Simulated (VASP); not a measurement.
```yaml
crystal:
  lattice:
    - [4.21030, 0.00000, 0.00000]
    - [0.00000, 4.21030, 0.00000]
    - [0.00000, 0.00000, 4.21030]
  atoms:
    - { symbol: Nb, position: [0.00000, 0.50000, 0.50000] }
    - { symbol: Nb, position: [0.50000, 0.00000, 0.50000] }
    - { symbol: Nb, position: [0.50000, 0.50000, 0.00000] }
    - { symbol: O, position: [0.50000, 0.00000, 0.00000] }
    - { symbol: O, position: [0.00000, 0.50000, 0.00000] }
    - { symbol: O, position: [0.00000, 0.00000, 0.50000] }
```

These are LDA (Ceperley-Alder, Perdew-Zunger), VASP's LDA PAW potentials (set 64) (plane waves; VASP 6.6.1) values and carry that method's errors. Run with 400 eV cut-off, 4×4×4 Γ-centred mesh, Gaussian smearing of 0.20 eV, potentials Nb_sv O.

At this cut-off the stress carries a Pulay error, which pulls relaxed volumes low.

Task: Give the stress tensor in GPa (positive for a compressed cell).

Result: 
```
-12.84    0.00    0.00
  0.00  -12.84    0.00
  0.00    0.00  -12.84
```
The pressure is its mean diagonal, -12.84 GPa.

The structure comes from a measured NbO entry (Pm-3m) of the Crystallography Open Database, whose conditions weren't checked. The cell was not relaxed at this level. The k-mesh is coarse (spacing up to 0.37 per Å, 2π included), so the numbers may not be converged in it. The electron count is odd and the run is not spin-polarised, which forces a metal.
